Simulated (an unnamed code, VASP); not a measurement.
**SnSeS in two plane-wave programs**

Aim: how closely do two programs agree when they are given the same cell, functional and k mesh? The cell is taken from a series of runs on this material, whose earlier steps may have relaxed, scaled, displaced or heated it; both programs get it as it stands.

Program: the unnamed code. Level of theory: plane waves, with VASP 6.6.1 beside it; PBEsol. Results are calculated unless marked as measured.

## (1) Starting point

The cell holds 3 atoms: 1 Sn, 1 S and 1 Se. Cell: a = 3.725 Å, b = 3.669 Å, c = 30.000 Å, α = 90.0°, β = 90.0°, γ = 120.5°. Vacuum lies along c.

As a file:

```cif
data_structure
_symmetry_space_group_name_H-M 'P 1'
_symmetry_Int_Tables_number 1
_cell_length_a 3.7245
_cell_length_b 3.6688
_cell_length_c 30.0000
_cell_angle_alpha 90.000
_cell_angle_beta 90.000
_cell_angle_gamma 120.504
_cell_volume 353.20
loop_
_atom_site_label
_atom_site_type_symbol
_atom_site_fract_x
_atom_site_fract_y
_atom_site_fract_z
_atom_site_occupancy
Sn1 Sn 0.00024 0.00048 0.33393 1
S2 S 0.33401 0.66801 0.38280 1
Se3 Se 0.66575 0.33150 0.27994 1
```

## (2) the unnamed code: zone-centre phonons, PBEsol, pair 1

The unnamed code runs on its PAW soft_1 files.

Second derivatives magnify differences that forces hide, and they need a tight electronic threshold.

The input, input.yaml:

```yaml
crystal:
  lattice:
    - [3.7245322168, 0.0, 0.0]
    - [-1.8622661084, 3.1610287266, 0.0]
    - [0.0, 0.0, 30.0]
  atoms:
    - { symbol: Sn, position: [0.0002418184, 0.0004836368, 0.3339277892] }
    - { symbol: S, position: [0.3340063875, 0.668012775, 0.3827979908] }
    - { symbol: Se, position: [0.6657517941, 0.3315035882, 0.2799408869] }
  periodic: [true, true, false]
kpoints:
  mp_grid: { grid: [9, 9, 1] }
hamiltonian:
  xc: pbesol
  pseudopotentials: { kind: paw, paw: { folder: soft_1 }, xc_functional: pbe }
scf:
  occupations: { method: fixed }
output:
  eigenvalues: true
phonons:
  method: dfpt
```

Started as:

```sh
dft run input.yaml --threads 8 --pin off --max-ram 16384MiB --backend cpu --events-out ev --progress --plain --runs-dir out
```

Numbers of over 12 decimals in the logs are rounded to 6 here.

The program printed:

```text
zone centre: on kpoints.mp_grid the ground state, and the responses unless they are solved on pairs of k-points, stand on 25 of the mesh's 81 k-points, reduced under 2 symmetry operations, with k and −k counted as one. Each operation leaves every solved displacement unchanged or reverses it
Engine: dft, aarch64-unknown-linux-gnu
Pseudopotentials: kind: paw
Pseudopotential: Sn, paw, valence charge 14, recommended cutoff 420 eV (normal), soft_1/Sn.paw
Pseudopotential: S, paw, valence charge 6, recommended cutoff 420 eV (normal), soft_1/S.paw
Pseudopotential: Se, paw, valence charge 16, recommended cutoff 420 eV (normal), soft_1/Se.paw
Functional definition: PBEsol
  exchange = pbesol_x
  correlation = pbesol_c
Crystal: 3 atoms, lattice volume = 353.201 Å³
Basis set: ecut = 420 eV, 6889 PW (Γ), exchange–correlation on 50×50×432 points (8 copies of the dense FFT grid, shifted against one another)
Bands: 22, of which v1, the nominal top of the filled ones, is band 18 counted from 1 (17 counted from 0)
Symmetry: 2 space group operations
k-points: 25 of 81 (time reversal used)
Non-local potential: Sn, projectors of the file, l = 0: 2, l = 1: 2, l = 2: 2, l = 3: 1
Non-local potential: S, projectors of the file, l = 0: 2, l = 1: 2, l = 2: 1
Non-local potential: Se, projectors of the file, l = 0: 2, l = 1: 2, l = 2: 3, l = 3: 1
PAW form: soft (Blöchl's): semilocal exchange-correlation on the pseudo side does not see the compensation charge
PAW frozen core: Sn, regenerated for the run's functional, and the local potential with it (the file was generated under x = pbe(κ = 0.804, μ = 0.219515), c = pbe(β = 0.066725))
PAW frozen core: S, regenerated for the run's functional, and the local potential with it (the file was generated under x = pbe(κ = 0.804, μ = 0.219515), c = pbe(β = 0.066725))
PAW frozen core: Se, regenerated for the run's functional, and the local potential with it (the file was generated under x = pbe(κ = 0.804, μ = 0.219515), c = pbe(β = 0.066725))
PAW one-centre angular grid: Sn, 590 points (default); XC on 64 Gauss nodes
PAW one-centre angular grid: S, 110 points (default); XC on 64 Gauss nodes
PAW one-centre angular grid: Se, 590 points (default); XC on 64 Gauss nodes
Initial density: superposition of atomic densities (neutral atoms: chi_scale 0, normalization atom)
Initial wavefunctions: pseudopotential atomic-orbital guess
Functional: x = pbesol(κ = 0.804, μ = 0.123457), c = pbesol(β = 0.046)
SCF iter   1: F=—  HF=-12260.394738 eV  |F-HF|=—  |Δ(HF+E_count)|=         —  Δρ=1.53e-2  dr2=1.24e0  ethr=3.10e-3  ⟨swp⟩=7.8  Hψ=2944  notcnv=0  defer=43
preconditioner: auto → none  [insulator: Δε(μ)=1.056 eV  Ē_g=15.454 eV  n_scr=16 (ndim 8)  ℏωp=10.1 eV  f_vac=0.767  ε∞_Penn≈1.4]
SCF iter   2: F=—  HF=-12260.106282 eV  |F-HF|=—  |Δ(HF+E_count)|=   2.88e-1  Δρ=7.85e-3  dr2=6.45e-1  ethr=3.10e-3  ⟨swp⟩=4.9  Hψ=1464  notcnv=0  defer=46
SCF iter   3: F=—  HF=-12260.211135 eV  |F-HF|=—  |Δ(HF+E_count)|=   1.05e-1  Δρ=7.19e-3  dr2=1.84e0  ethr=1.79e-3  ⟨swp⟩=5.8  Hψ=1114  notcnv=0  defer=48  recentre
SCF iter   4: F=—  HF=-12260.021328 eV  |F-HF|=—  |Δ(HF+E_count)|=   1.90e-1  Δρ=3.84e-3  dr2=9.79e-2  ethr=1.79e-3  ⟨swp⟩=5.0  Hψ=1106  notcnv=0  defer=50
SCF iter   5: F=—  HF=-12260.012163 eV  |F-HF|=—  |Δ(HF+E_count)|=   9.17e-3  Δρ=1.62e-3  dr2=5.52e-3  ethr=2.72e-4  ⟨swp⟩=3.4  Hψ=790  notcnv=0  defer=50
SCF iter   6: F=—  HF=-12260.012285 eV  |F-HF|=—  |Δ(HF+E_count)|=   1.22e-4  Δρ=2.59e-4  dr2=3.97e-4  ethr=1.53e-5  ⟨swp⟩=5.1  Hψ=1339  notcnv=0  defer=50
SCF iter   7: F=—  HF=-12260.012199 eV  |F-HF|=—  |Δ(HF+E_count)|=   8.53e-5  Δρ=7.45e-5  dr2=5.99e-5  ethr=1.10e-6  ⟨swp⟩=2.8  Hψ=1127  notcnv=0  defer=50
SCF iter   8: F=—  HF=-12260.012195 eV  |F-HF|=—  |Δ(HF+E_count)|=   4.84e-6  Δρ=2.79e-5  dr2=5.70e-6  ethr=1.66e-7  ⟨swp⟩=3.0  Hψ=839  notcnv=0  defer=50
SCF iter   9: F=—  HF=-12260.012195 eV  |F-HF|=—  |Δ(HF+E_count)|=   3.19e-7  Δρ=8.46e-6  dr2=2.58e-7  ethr=1.58e-8  ⟨swp⟩=3.0  Hψ=1094  notcnv=0  defer=50
SCF iter  10: F=—  HF=-12260.012239 eV  |F-HF|=—  |Δ(HF+E_count)|=   4.37e-5  Δρ=2.73e-6  dr2=2.46e-8  ethr=7.17e-10  ⟨swp⟩=3.3  Hψ=1267  notcnv=0  defer=50
SCF iter  11: F=—  HF=-12260.012239 eV  |F-HF|=—  |Δ(HF+E_count)|=   2.16e-9  Δρ=4.78e-7  dr2=9.00e-10  ethr=6.83e-11  ⟨swp⟩=3.3  Hψ=1125  notcnv=0  defer=50
SCF iter  12: F=—  HF=-12260.012239 eV  |F-HF|=—  |Δ(HF+E_count)|=  2.40e-10  Δρ=1.22e-7  dr2=1.69e-10  ethr=2.50e-12  ⟨swp⟩=3.2  Hψ=1175  notcnv=0  defer=50
SCF iter  13: F=—  HF=-12260.012239 eV  |F-HF|=—  |Δ(HF+E_count)|=  1.27e-11  Δρ=9.23e-8  dr2=2.24e-10  ethr=1.00e-12  ⟨swp⟩=25.2  Hψ=5770  notcnv=0
SCF iter  14: F=-12260.012239 eV  HF=-12260.012239 eV  |F-HF|=3.09e-11  |Δ(HF+E_count)|=  4.18e-11  Δρ=4.06e-8  dr2=4.16e-11  ethr=1.00e-12  ⟨swp⟩=7.4  Hψ=3009  notcnv=0
SCF 1 converged in 14 iterations: F = -12260.012239 eV  dr2 = 4.16e-11
  greatest PAW one-centre occupation: 1.000 electrons in one spin orbital (limit 2), on the Se atom at site 2 (counted from 0), in its partial waves of l = 2
DFPT response loops at Γ: preconditioner auto → none (the input reference at scf.mixing.eps_inf says where Resta's filter doesn't serve); β = 0.50; Broyden in place of MSR1
SCF converged after 14 iterations
Free energy (F): -12260.012239 eV
Harris-Foulkes:  -12260.012239 eV  (|F-HF|=3.09e-11)
Internal energy: -12260.012239 eV  (E = F + TS)
E sigma→0 (E₀):  -12260.012239 eV
Fermi energy:    -5.977416 eV
--- Per-component energies (eV) ---
  E_band       = -980.221629
  E_kinetic    = 385.345692
  E_local      = -64332.055883  (includes V_loc(G=0)·N_el)
  E_nonlocal   = -170.898710
  E_hartree    = 31957.816396
  E_xc         = -296.546229
  E_vxc        = -252.474133  (∫ρ·V_xc dr)
  E_paw        = -6976.788741  (= ΣΔE_a)
  E_vpaw       = -525.770828  (= ΣTr[D̂ρ^β])
  E_aug_tail   = -0.000086  (compensation charges beyond the density's cutoff)
  E_ewald      = 27171.760080
  E_core_change = 1.355241  (= ΣΔE_core)
  E_smearing   = -0.000000  (= −TS)
  E_closure    = -0.000000  (closes the sum)
  Σ components = -12260.012239   (vs F -12260.012239, Δ=0.00e0)
--- Band table (eV; the first three rows and the last of 25) ---
  k-point 0: bands = [... 14 lower, -7.0588, -6.9623, -6.0989, -5.9774, -4.2244, -2.7736, -1.3074, -1.1031]
  k-point 1: bands = [... 14 lower, -7.4239, -7.3471, -6.7876, -6.1417, -3.7228, -2.2127, -1.2412, -0.9978]
  k-point 2: bands = [... 14 lower, -7.9501, -7.9184, -7.2333, -6.3069, -3.9206, -1.9433, -0.4849, -0.4446]
  k-point 24: bands = [... 14 lower, -9.5661, -8.4884, -7.5668, -6.7479, -3.8322, -1.1968, -0.4124, 0.2126]
--- Phonons (Γ-DFPT): 9 representative perturbations + reference, on 25 of 81 k-points (Σ response iterations 43) ---
  k mesh reduced under 2 symmetry operations, with k and −k counted as one. Each operation leaves every solved displacement unchanged or reverses it
  ASR residual: 1.018e-4 → 0.000e0 eV/Å²; symmetrization residual: 1.981e-5 eV/Å²
  ASR residual per site (eV/Å²): 2.99e-5 1.02e-4 5.92e-5
  Γ frequencies (cm⁻¹): 0.00 0.00 0.00 133.64 135.49 186.84 195.11 225.80 331.70
  non-analytic LO–TO correction: not included (Born effective charges unavailable; polar crystals: no LO–TO splitting at Γ)
```

Elapsed: 33 s, on 8 threads of Arm Neoverse V2, shared host; peak memory 1.4 GiB.

The column dr2 measures how far the density is from self-consistency, as an energy; F and HF (Harris–Foulkes) agree once it is small.

(Continued in part 2 of 3.)

[Lines on the potential files, build, host, timing and source positions are cut from VASP's logs without a mark.]

[Logs are printed without paths, hosts, clocks, repeated set-up lines and the standing remarks that a program may print on its own settings, such as how far it seeks lower states.]

[Hosts, paths, dates, database ids (printed as entryN), source tags and the programs' standing remarks are cut or masked in the printed files.]

[VASP runs that did not converge can be left out without a line of their own.]
